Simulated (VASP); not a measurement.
# TiS$_{2}$ (space group C2/m): computed properties

These are PBEsol GGA, VASP's PBE PAW potentials (set 64) (plane waves; VASP) values and carry that method's errors.

```
Item                                                                                              Result
----------------------------------  --------------------------------------------------------------------
space group                                                                                    C2/m (12)
cell                                a = 5.7942 Å, b = 3.3436 Å, c = 5.6214 Å, α = γ = 90.00°, β = 90.29°
volume per atom                                                                            18.15 Å³/atom
band gap (over mesh and band path)                              none (metal, semimetal or under 0.01 eV)
Hill bulk modulus                                                                               34.9 GPa
Hill shear modulus                                                                              28.0 GPa
Poisson's ratio                                                                                    0.183
density                                                                                       3.42 g/cm³
optical Γ-point spectrum                                               199, 200, 243, 243, 335, 379 cm⁻¹
```

Space group C2/m (No. 12); a = 5.7942 Å, b = 3.3436 Å, c = 5.6214 Å, α = γ = 90.00°, β = 90.29°

| atom | site | symmetry | x | y | z |
|---|---|---|---|---|---|
| Ti | 2a | 2/m | 0.0000 | 0.0000 | 0.0000 |
| S | 4i | m | 0.1680 | 0.5000 | 0.2542 |
(The calculation used a cell of 3 atoms; values per cell refer to that cell.)

Without a dispersion term in the relaxation, distances and binding between the weakly bound layers, chains or molecules are unreliable, and so is what depends on them. Finite-difference elastic constants of metals are sensitive to mesh and smearing; shear constants can be off by tens of GPa.

The structure comes from a computed database's TiS2 entry (C2/m); its layers stood far apart there. It was relaxed first, which closed the gap between the layers and changed the volume by -52 %. The result is, but for a slight leftover distortion, the ordinary trigonal 1T structure of TiS$_{2}$ (P-3m1) described in a C2/m cell, not a separate phase. Symmetry was kept, so distortions that lower it aren't found.
